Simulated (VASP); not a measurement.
# BIr (Fd-3m) in VASP: a series of runs

Runs on BIr. Level: PBE. Tasks: single point.

Program: VASP 6.6.1. These are calculated values, not measurements. Logs are shortened: lines on timing, memory, paths and dates and some standing lists are left out, and cuts for length are marked.

## (1) The cell of the first run

It takes space group Fd-3m (No. 227, cubic). The conventional cell has a = 5.738 Å, b = 5.738 Å, c = 5.738 Å, α = 90.00°, β = 90.00°, γ = 90.00°. Within 3.3 Å of B (site symmetry -43m) lie 4 B at 2.48 Å and 10 Ir at 2.48 to 2.87 Å. Within 3.3 Å of Ir (site symmetry -43m) lie 10 B at 2.48 to 2.87 Å and 4 Ir at 2.48 Å.

The cell was generated, and may not be a known phase.

## (2) Single point, PBE, collinear spin

The input, INCAR:

```
PREC     = Accurate       # precision mode
ENCUT    = 500            # plane-wave cutoff, eV
EDIFF    = 1E-6           # SCF threshold, eV
ISMEAR   = 0              # smearing method
SIGMA    = 0.1            # smearing width, eV
LREAL    = F              # projectors in reciprocal space
LASPH    = T              # aspherical terms in the spheres
NELM     = 200            # most SCF steps
ALGO     = Normal         # electronic algorithm
ISIF     = 2              # what is computed and relaxed
LWAVE    = F              # write WAVECAR
LCHARG   = F              # write CHGCAR
ISPIN    = 2              # spin polarisation
MAGMOM   = 0 0 1 1        # initial moments
LORBIT   = 11             # projections on sites
LMAXMIX  = 4              # l up to which the mixer works
GGA      = PE             # functional
NBANDS   = 24             # bands
GGA_COMPAT= F
```

The input, KPOINTS:

```
regular mesh
0
Gamma
  6 6 6
```

The input, POSCAR:

```
BIr
1.0
    0.0000000000      2.8690440978      2.8690440978
    2.8690440978      0.0000000000      2.8690440978
    2.8690440978      2.8690440978      0.0000000000
B Ir
2 2
Direct
    0.5000000000      0.5000000000      0.5000000000
    0.7500000000      0.7500000000      0.7500000000
    0.0000000000      0.0000000000      0.0000000000
    0.2500000000      0.2500000000      0.2500000000
```

Potentials or basis: VASP PAW PBE potentials, release 64 (B, Ir).

Launch:

```
$ cat potpaw_PBE.64/B/POTCAR potpaw_PBE.64/Ir/POTCAR > POTCAR
$ mpirun -np 1 vasp_std > vasp.out
```

OUTCAR:

```text
PREC = Accurate
   ENCUT = 500
   EDIFF = 1E-6
   ISMEAR = 0
   LREAL = F
   LASPH = T
   NELM = 200
   ISIF = 2
   ISPIN = 2
   LORBIT = 11
   GGA = PE

 ion  position               nearest neighbor table
   1  0.500  0.500  0.500-   4 2.48   4 2.48   4 2.48   4 2.48
   2  0.750  0.750  0.750-   3 2.48   3 2.48   3 2.48   3 2.48
   3  0.000  0.000  0.000-   2 2.48   2 2.48   2 2.48   2 2.48   4 2.48   4 2.48   4 2.48   4 2.48

   4  0.250  0.250  0.250-   3 2.48   3 2.48   3 2.48   1 2.48   3 2.48   1 2.48   1 2.48   1 2.48

  LATTYP: Found a face centered cubic cell.
 ALAT       =     5.7380881956

  Lattice vectors:

 A1 = (   0.0000000000,   2.8690440978,   2.8690440978)
 A2 = (   2.8690440978,   0.0000000000,   2.8690440978)
 A3 = (   2.8690440978,   2.8690440978,   0.0000000000)

Analysis of symmetry for initial positions (statically):
=====================================================================
 Subroutine PRICEL returns:
 Original cell was already a primitive cell.

 Routine SETGRP: Setting up the symmetry group for a
 face centered cubic supercell.

 Subroutine GETGRP returns: Found 48 space group operations
 (whereof 24 operations were pure point group operations)
 out of a pool of 48 trial point group operations.

The static configuration has the point symmetry T_d .
 The point group associated with its full space group is O_h .

Analysis of symmetry for dynamics (positions and initial velocities):
=====================================================================
 Subroutine PRICEL returns:
 Original cell was already a primitive cell.

 Routine SETGRP: Setting up the symmetry group for a
 face centered cubic supercell.

 Subroutine GETGRP returns: Found 48 space group operations
 (whereof 24 operations were pure point group operations)
 out of a pool of 48 trial point group operations.

The dynamic configuration has the point symmetry T_d .
 The point group associated with its full space group is O_h .

Analysis of structural, dynamic, and magnetic symmetry:
=====================================================================
 Subroutine PRICEL returns:
 Original cell was already a primitive cell.

 Routine SETGRP: Setting up the symmetry group for a
 face centered cubic supercell.

 Subroutine GETGRP returns: Found 48 space group operations
 (whereof 24 operations were pure point group operations)
 out of a pool of 48 trial point group operations.

The overall configuration has the point symmetry T_d .
 The point group associated with its full space group is O_h .

 Subroutine INISYM returns: Found 48 space group operations
 (whereof 24 operations are pure point group operations),
 and found     1 'primitive' translations

----------------------------------------------------------------------------------------

                                     Primitive cell

  volume of cell :      47.2326

  direct lattice vectors                    reciprocal lattice vectors
     0.000000000  2.869044098  2.869044098    -0.174274073  0.174274073  0.174274073
     2.869044098  0.000000000  2.869044098     0.174274073 -0.174274073  0.174274073
     2.869044098  2.869044098  0.000000000     0.174274073  0.174274073 -0.174274073

  length of vectors
     4.057441074  4.057441074  4.057441074     0.301851549  0.301851549  0.301851549

  position of ions in fractional coordinates (direct lattice)
     0.500000000  0.500000000  0.500000000
     0.750000000  0.750000000  0.750000000
     0.000000000  0.000000000  0.000000000
     0.250000000  0.250000000  0.250000000

  ion indices of the primitive-cell ions
   primitive index   ion index
                 1           1
                 2           2
                 3           3
                 4           4

----------------------------------------------------------------------------------------

 KPOINTS: regular mesh

Automatic generation of k-mesh.
 Grid dimensions read from file:
 generate k-points for:    6    6    6

 Generating k-lattice:

  Cartesian coordinates                     Fractional coordinates (reciprocal lattice)
    -0.029045679  0.029045679  0.029045679     0.166666667  0.000000000  0.000000000
     0.029045679 -0.029045679  0.029045679     0.000000000  0.166666667  0.000000000
     0.029045679  0.029045679 -0.029045679     0.000000000  0.000000000  0.166666667

  Length of vectors
     0.050308591  0.050308591  0.050308591

  Shift w.r.t. Gamma in fractional coordinates (k-lattice)
     0.000000000  0.000000000  0.000000000

 Subroutine IBZKPT returns following result:
 ===========================================

 Found     16 irreducible k-points:

 Following reciprocal coordinates:
            Coordinates               Weight
  0.000000  0.000000  0.000000      1.000000
  0.166667  0.000000  0.000000      8.000000
  0.333333  0.000000  0.000000      8.000000
  0.500000  0.000000  0.000000      4.000000
  0.166667  0.166667  0.000000      6.000000
  0.333333  0.166667  0.000000     24.000000
[... 8 lines left out ...]
 -0.333333  0.333333  0.166667     24.000000
 -0.333333  0.500000  0.166667     12.000000
   k-points           NKPTS =     16   k-points in BZ     NKDIM =     16   number of bands    NBANDS=     24
   number of dos      NEDOS =    301   number of ions     NIONS =      4
   total plane-waves  NPLWV =  27000
   dimension x,y,z NGX =    30 NGY =   30 NGZ =   30
   dimension x,y,z NGXF=    60 NGYF=   60 NGZF=   60
   ions per type =               2   2
   NGX,Y,Z   is equivalent  to a cutoff of  12.29, 12.29, 12.29 a.u.
   NGXF,Y,Z  is equivalent  to a cutoff of  24.58, 24.58, 24.58 a.u.
 SYSTEM =  unknown system
   PREC   = accura    normal or accurate (medium, high low for compatibility)
   ISTART =      0    job   : 0-new  1-cont  2-samecut
   ICHARG =      2    charge: 1-file 2-atom 10-const
   ISPIN  =      2    spin polarized calculation?
   LNONCOLLINEAR =      F non collinear calculations
   LSORBIT =      F    spin-orbit coupling
   LASPH  =      T    aspherical Exc in radial PAW
   ENCUT  =  500.0 eV  36.75 Ry    6.06 a.u.   7.40  7.40  7.40*2*pi/ulx,y,z
   NELM   =    200;   NELMIN=  2; NELMDL= -5     # of ELM steps
   EDIFF  = 0.1E-05   stopping-criterion for ELM
   LREAL  =      F    real-space projection
   EDIFFG = 0.1E-04   stopping-criterion for IOM
   NSW    =      0    number of steps for IOM
   IBRION =     -1    ionic relax: 0-MD 1-quasi-New 2-CG
   NFREE  =      0    steps in history (QN), initial steepest desc. (CG)
   ISIF   =      2    stress and relaxation
   ISYM   =      2    0-nonsym 1-usesym 2-fastsym
   POTIM  = 0.5000    time-step for ionic-motion
   TEBEG  =    0.0;   TEEND  =   0.0 temperature during run
   PSTRESS=    0.0 pullay stress
   NELECT =      24.0000    total number of electrons
   NUPDOWN=      -1.0000    fix difference up-down
   EMIN   =  10.00;   EMAX   =-10.00  energy-range for DOS
   EFERMI =   0.00;   METHOD = LEGACY
   ISMEAR =     0;   SIGMA  =   0.10  broadening in eV -4-tet -1-fermi 0-gaus
   EFERMI_NEDOS =   21; number of points for ismear=-14 and -15
   IALGO  =     38    algorithm
   IMIX   =      4    mixing-type and parameters
     AMIX     =   0.40;   BMIX     =  1.00
     AMIX_MAG =   1.60;   BMIX_MAG =  1.00
  volume/ion in A,a.u.               =      11.81        79.69
  Fermi-wavevector in a.u.,A,eV,Ry     =   1.306365  2.468673 23.219576  1.706591
  Thomas-Fermi vector in A             =   2.437172
   LORBIT       =     11    0 simple, 1 ext, 2 COOP (PROOUT), +10 PAW based schemes
   GGA     = PE    functional components
   LHFCALC =     F    Hartree Fock is set to
   AEXX    =    0.0000 exact exchange contribution
   IVDW    =     0    specifies the selected vdW correction
   LEPSILON=     F    determine dielectric tensor
   LRPA    =     F    only Hartree local field effects (RPA)
 spin polarized calculation
 Gauss-broadening in eV      SIGMA  =   0.10
  energy-cutoff  :      500.00
  volume of cell :       47.23
 maximum number of plane-waves:      1243
 NGX is ok and might be reduce to    30
   NGX = 15   NGY = 15   NGZ = 15

 number of electron      24.0000001 magnetization       0.0008129

 Free energy of the ion-electron system (eV)
  ---------------------------------------------------
  ext. energy  EPLUGINS =         0.00000000
  ---------------------------------------------------
  free energy    TOTEN  =       -26.05240188 eV

  energy without entropy =      -26.02232314  energy(sigma->0) =      -26.03736251

 E-fermi :   8.2738     XC(G=0): -12.8056

 val. band max:        8.2705108539   @ k =  -0.3333   0.3333   0.1667
 cond. band min:       8.2752478463   @ k =  -0.3333   0.3333   0.0000
 fundamental gap:      0.0047369924
 Fermi energy:         8.2737762599

 spin component 1

 k-point     1 :       0.0000    0.0000    0.0000
  band No.  band energies     occupation
      1      -4.1932      1.00000
      2       2.6590      1.00000
      3       2.6590      1.00000
      4       2.6590      1.00000
      5       2.9952      1.00000
      6       2.9952      1.00000
[... 421 lines left out ...]
     23      24.7512      0.00000
     24      24.7512      0.00000
 Fermi energy:         8.2737762599

 spin component 2

 k-point     1 :       0.0000    0.0000    0.0000
  band No.  band energies     occupation
      1      -4.1931      1.00000
      2       2.6591      1.00000
      3       2.6591      1.00000
      4       2.6591      1.00000
      5       2.9955      1.00000
      6       2.9955      1.00000
[... 421 lines left out ...]
     23      24.7514      0.00000
     24      24.7514      0.00000

------------------------ aborting loop because EDIFF is reached ----------------------------------------

  FORCE on cell =-STRESS in cart. coord.  units (eV):
  Direction    XX          YY          ZZ          XY          YZ          ZX
  --------------------------------------------------------------------------------------
  -------------------------------------------------------------------------------------
  Total        0.0936879      0.0936879      0.0936879      0.0000000      0.0000000      0.0000000
  in kB        3.1779901      3.1779901      3.1779901      0.0000000      0.0000000      0.0000000
  external PRESSURE =       3.1779901 kB  Pullay stress =       0.0000000 kB

 VOLUME and BASIS-vectors are now :
 -----------------------------------------------------------------------------
  energy-cutoff  :      500.00
  volume of cell :       47.23
      direct lattice vectors                 reciprocal lattice vectors
     0.000000000  2.869044098  2.869044098    -0.174274073  0.174274073  0.174274073
     2.869044098  0.000000000  2.869044098     0.174274073 -0.174274073  0.174274073
     2.869044098  2.869044098  0.000000000     0.174274073  0.174274073 -0.174274073

 POSITION                                       TOTAL-FORCE (eV/Angst)
 -----------------------------------------------------------------------------------
      2.86904      2.86904      2.86904         0.000000     -0.000000     -0.000000
      4.30357      4.30357      4.30357        -0.000000      0.000000      0.000000
      0.00000      0.00000      0.00000        -0.000000     -0.000000     -0.000000
      1.43452      1.43452      1.43452         0.000000     -0.000000      0.000000
 -----------------------------------------------------------------------------------
    total drift:                                0.000000     -0.000000      0.000000

  FREE ENERGIE OF THE ION-ELECTRON SYSTEM (eV)
  ---------------------------------------------------
  free  energy   TOTEN  =       -26.0524018767 eV

  energy  without entropy=      -26.0223231413  energy(sigma->0) =      -26.03736251

 total charge

# of ion       s       p       d       tot
------------------------------------------
    1        0.734   0.731   0.000   1.464
    2        0.734   0.731   0.000   1.464
    3        0.678   0.690   7.116   8.484
    4        0.678   0.690   7.116   8.484
--------------------------------------------------
tot          2.824   2.840  14.233  19.897

 magnetization (x)

# of ion       s       p       d       tot
------------------------------------------
    1       -0.000   0.000   0.000   0.000
    2       -0.000   0.000   0.000   0.000
    3        0.000   0.000   0.000   0.000
    4        0.000   0.000   0.000   0.000
--------------------------------------------------
tot          0.000   0.000   0.001   0.001
```

It took 65 s on 1 thread of Intel Xeon 8481C, shared host; peak memory 0.2 GiB.

What came out:

```
Free energy                                           : -26.0524 eV
Pressure                                              : 0.3 GPa
Band gap on the k mesh                                : zero (filled and empty bands overlap)
Net moment                                            : 0.00 μB per cell
Valence electrons inside the program's atomic spheres : B 1.46; Ir 8.48
```

Caveat: spin-orbit coupling is left out, which moves the levels of the heavy elements.

(Continued in part 2 of 2.)

The gap in the log of VASP goes by the Fermi energy; the results here count the filled bands.